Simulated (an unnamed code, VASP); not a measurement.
# One calculation of Be6Ge, two programs

```
Be Ge
1.0
     4.89879    0.00000    0.00000
     0.00000    4.89879    0.00000
     0.00000    0.00000    4.89879
Be Ge
6 1
Direct
  0.80233 0.50000 0.50000
  0.19767 0.50000 0.50000
  0.50000 0.50000 0.80233
  0.50000 0.50000 0.19767
  0.50000 0.19767 0.50000
  0.50000 0.80233 0.50000
  0.00000 0.00000 0.00000
```

Change from the starting cell: species swapped into the EuB6 type (Pm-3m, No. 221).

Alike in both runs: task relaxation of cell and atoms; functional PBE; k mesh 8 × 8 × 8; occupations gaussian, width 0.1 eV; no spin polarisation.

|  | VASP | unnamed code |
| --- | --- | --- |
| version | VASP 6.6.1 | unnamed code |
| potentials or method | VASP PAW PBE potentials, release 64 (Be, Ge_d) | scalar-relativistic, plane waves, PAW |
| plane-wave cutoff (eV) | 600 | 420 |
| valence electrons in the cell | 26 | 26 |

VASP gave:

- gap on the k mesh at the Fermi level, each at its own relaxed structure (eV): none
- relaxed volume (Å³/atom): 16.83
- relaxed cell length with the largest relative difference (Å): 4.902

**Question.** What did the unnamed code give for the same quantities?

**Answer.** gap on the k mesh at the Fermi level, each at its own relaxed structure (eV): none; relaxed volume (Å³/atom): 16.82; relaxed cell length with the largest relative difference (Å): 4.901.

A gap of «none» marks a metal or a gap that the smearing closes.

Time and hardware:

|  | VASP | unnamed code |
| --- | --- | --- |
| wall time | not given | 21 s |
| run on | 1 core | 1 thread |
| processor | Intel Xeon 6975P-C (Granite Rapids) | Arm Neoverse V1 |
| launch command | `mpirun -np 1 vasp_std > vasp.out` | `dft run input.yaml --threads 1 --pin off --max-ram 2048MiB --backend cpu --events-out ev --progress --plain --runs-dir out` |

Each time is that of a single run on a shared host, so it is rough. The unnamed code's time covers its whole relaxation, of 3 steps. The unnamed code was a development build. These times show the scale of the cost.
